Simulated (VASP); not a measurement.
OSZICAR of a VASP run on PtTe$_{2}$ (1T layered):

**OSZICAR**
```
       N       E                     dE             d eps       ncg     rms          rms(c)
DAV:   1     0.109891172794E+03    0.10989E+03   -0.92126E+03  2160   0.123E+03
DAV:   2    -0.781341636216E+01   -0.11770E+03   -0.11540E+03  2791   0.209E+02
DAV:   3    -0.124828643414E+02   -0.46694E+01   -0.46446E+01  2657   0.453E+01
DAV:   4    -0.125509833729E+02   -0.68119E-01   -0.68112E-01  3132   0.580E+00
DAV:   5    -0.125514022148E+02   -0.41884E-03   -0.42100E-03  2742   0.392E-01    0.114E+01
DAV:   6    -0.123440509484E+02    0.20735E+00   -0.25140E+00  2244   0.147E+01    0.783E+00
DAV:   7    -0.122222161193E+02    0.12183E+00   -0.60305E-01  2223   0.790E+00    0.356E+00
DAV:   8    -0.122048490363E+02    0.17367E-01   -0.68283E-02  2300   0.217E+00    0.824E-01
DAV:   9    -0.122036977873E+02    0.11512E-02   -0.12767E-02  2615   0.108E+00    0.350E-01
DAV:  10    -0.122041218686E+02   -0.42408E-03   -0.18603E-03  2433   0.326E-01    0.107E-01
DAV:  11    -0.122042036146E+02   -0.81746E-04   -0.18518E-04  2853   0.129E-01    0.556E-02
DAV:  12    -0.122041975749E+02    0.60398E-05   -0.33475E-05  2314   0.392E-02    0.357E-02
DAV:  13    -0.122041879352E+02    0.96397E-05   -0.15110E-05  2685   0.244E-02    0.700E-03
DAV:  14    -0.122041784152E+02    0.95200E-05   -0.19750E-06  2573   0.120E-02    0.189E-03
DAV:  15    -0.122041778657E+02    0.54948E-06   -0.91468E-07  2517   0.627E-03    0.227E-03
DAV:  16    -0.122041775743E+02    0.29133E-06   -0.16490E-08  1969   0.111E-03    0.717E-04
DAV:  17    -0.122041775676E+02    0.67218E-08   -0.72341E-09  1430   0.594E-04
   1 F= -.12204178E+02 E0= -.12204178E+02  d E =0.000000E+00
```

### Question
Which electronic solver shows in the log?

### Answer
It is blocked Davidson (ALGO = Normal, or the opening steps of other solvers). The INCAR had ALGO = Normal.

### Question
Can the final energy be trusted as converged?

### Answer
The run converged. It stopped with EDIFF = 1E-7, NELM = 100 (RPBE GGA, plane waves, VASP's PBE PAW potentials (set 64)).

The compound is PtTe2 in the 1T layered structure. It was relaxed first, which changed the volume by +13 %.
